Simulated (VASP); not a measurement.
A convergence study with VASP on Sn (diamond): one setting is varied, all else stays as given below, so the limit is that of these other settings. The cell's lengths are 1 % over those of the tabulated start and one atom is moved, so it is off equilibrium.

```
CELL_PARAMETERS angstrom
      0.00000     3.27694     3.27694
      3.27694     0.00000     3.27694
      3.27694     3.27694     0.00000
ATOMIC_POSITIONS crystal
  Sn 0.00000 0.00000 0.00000
  Sn 0.24075 0.25925 0.25925
```

Calculation: PBEsol GGA, VASP's PBE PAW potentials (set 64) (plane waves; VASP). The tightest run used: 1000 eV cut-off, 8×8×8 Γ-centred mesh, Gaussian smearing of 0.050 eV, potentials Sn_d.

Q: The settings run are ENCUT = 150; ENCUT = 200; ENCUT = 250; ENCUT = 300; ENCUT = 350; ENCUT = 400; ENCUT = 450; ENCUT = 500; ENCUT = 550; ENCUT = 600; ENCUT = 650; ENCUT = 700; ENCUT = 750; ENCUT = 800; ENCUT = 850; ENCUT = 1000. From which on does the stress (every component) stay within 0.5 GPa of the tightest run?

A: From ENCUT = 250 on: it is off by 0.17 there and by no more than 0.5 in any finer run, while ENCUT = 200 is off by 14.57.
```csv
setting,E (eV/atom),pressure (GPa),largest force (eV/Å),plane waves,difference judged (GPa)
ENCUT = 150,-0.3673,-187.72,0.341,304,187.55
ENCUT = 200,-4.1114,-14.74,0.405,464,14.57
ENCUT = 250,-4.2221,-0.35,0.392,648,0.17
ENCUT = 300,-4.2216,-0.54,0.391,869,0.36
ENCUT = 350,-4.2205,-0.51,0.391,1058,0.33
ENCUT = 400,-4.2215,-0.23,0.391,1303,0.05
ENCUT = 450,-4.2216,-0.18,0.391,1540,0.00
ENCUT = 500,-4.2216,-0.22,0.391,1812,0.05
ENCUT = 550,-4.2217,-0.22,0.391,2085,0.04
ENCUT = 600,-4.2219,-0.19,0.391,2397,0.01
ENCUT = 650,-4.2220,-0.17,0.391,2689,0.00
ENCUT = 700,-4.2220,-0.17,0.391,2996,0.00
ENCUT = 750,-4.2220,-0.18,0.391,3306,0.00
ENCUT = 800,-4.2220,-0.18,0.391,3695,0.00
ENCUT = 850,-4.2220,-0.18,0.391,3988,0.00
ENCUT = 1000,-4.2219,-0.18,0.391,5092,0.00
```

The compound is Sn in the diamond structure, grey tin, stable below 13 °C. The cell was not relaxed at this level, atoms are displaced from their ideal sites.
